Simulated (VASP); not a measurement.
**From an unnamed-code input to VASP: LaP (strained rocksalt)**

Unnamed-code input

```yaml
crystal:
  lattice:
    - [0.0, 2.9806438976, 2.9806438976]
    - [2.9806438976, 0.0, 2.9806438976]
    - [2.9806438976, 2.9806438976, 0.0]
  atoms:
    - { symbol: La, position: [0.0, 0.0, 0.0] }
    - { symbol: P, position: [0.5, 0.5, 0.5] }
kpoints:
  mp_grid: { grid: [8, 8, 8] }
  band_path:
    path:
      - [0.0, 0.0, 0.0]
      - [0.5, 0.0, 0.5]
      - [0.625, 0.25, 0.625]
      - [0.375, 0.375, 0.75]
      - [0.5, 0.5, 0.5]
      - [0.5, 0.25, 0.75]
    npoints: 1
hamiltonian:
  xc: pbe
scf:
  occupations: { method: fermi_dirac, width: 0.02 }
  n_extra_bands: 4
output:
  forces: true
  stress: true
  eigenvalues: true
```

Question: Write VASP inputs for this cell and level of theory.

Answer: 

INCAR

```
SIGMA = 0.02
NELM = 120
LASPH = .TRUE.
NBANDS = 15
GGA = PE
NSW = 0
ISIF = 2
LREAL = .FALSE.
ISMEAR = -1
EDIFF = 1E-7
ENCUT = 520
PREC = Accurate
LCHARG = .FALSE.
LWAVE = .FALSE.
IBRION = -1
```

KPOINTS

```
KPOINTS created by Atomic Simulation Environment
0
Gamma
8 8 8
0 0 0
```

KPOINTS_OPT

```
special points
6
Reciprocal
0.0000000000 0.0000000000 0.0000000000 1
0.5000000000 0.0000000000 0.5000000000 1
0.6250000000 0.2500000000 0.6250000000 1
0.3750000000 0.3750000000 0.7500000000 1
0.5000000000 0.5000000000 0.5000000000 1
0.5000000000 0.2500000000 0.7500000000 1
```

POSCAR

```
La P
 1.0000000000000000
     0.0000000000000000    2.9806438975999998    2.9806438975999998
     2.9806438975999998    0.0000000000000000    2.9806438975999998
     2.9806438975999998    2.9806438975999998    0.0000000000000000
 La  P
   1   1
Cartesian
  0.0000000000000000  0.0000000000000000  0.0000000000000000
  2.9806438975999998  2.9806438975999998  2.9806438975999998
```

VASP ran with the recommended PBE PAW datasets (16 valence electrons in the cell). Other inputs would serve too.

```
                                                     unnamed                               VASP
gap between bands v and c  -0.18 eV (bands overlap: a metal)  -0.19 eV (bands overlap: a metal)
         least direct gap                            0.00 eV                            0.00 eV
                 pressure                            3.7 GPa                            3.5 GPa
```

Datasets and cutoffs are each program's own. VASP's cell holds 16 valence electrons and the unnamed code's 16. The unnamed code's stress includes a Pulay correction; VASP's doesn't.

Time and hardware: the PBE single point behind this (2 atoms in its input) took 12 s of wall time on one MPI rank of Intel Xeon 6975P-C. Command: `mpirun -np 1 vasp_std`. The host was shared, so the time is rough.
